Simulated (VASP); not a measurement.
A cell of Ta (bcc) near equilibrium:

```xyz
1
Lattice="-1.6597 1.6597 1.6597 1.6597 -1.6597 1.6597 1.6597 1.6597 -1.6597" Properties=species:S:1:pos:R:3 pbc="T T T"
Ta     0.0000     0.0000     0.0000
```

These are PBE GGA, VASP's PBE PAW potentials (set 64) (plane waves; VASP 6.6.1) values and carry that method's errors.

```
run               ΔE (meV/atom)    σxx    σyy    σzz  largest shear component, with its sign (GPa)  largest force (eV/Å)
----------------  -------------  -----  -----  -----  --------------------------------------------  --------------------
as it is                    0.0  -0.01  -0.01  -0.01                                          0.00                 0.000
after one change           91.7  21.55  15.21  21.55                                          0.00                 0.000
```
Stress is in GPa, positive when the cell is compressed.

**Question.** Which change was made?
A) biaxial strain of -4.0 % in the xz plane
B) uniaxial strain of +4.0 % along z
C) biaxial strain of -3.0 % in the xz plane
D) uniaxial strain of +1.5 % along x

**Answer.** A, biaxial strain of -4.0 % in the xz plane

The compound is Ta in the bcc structure.
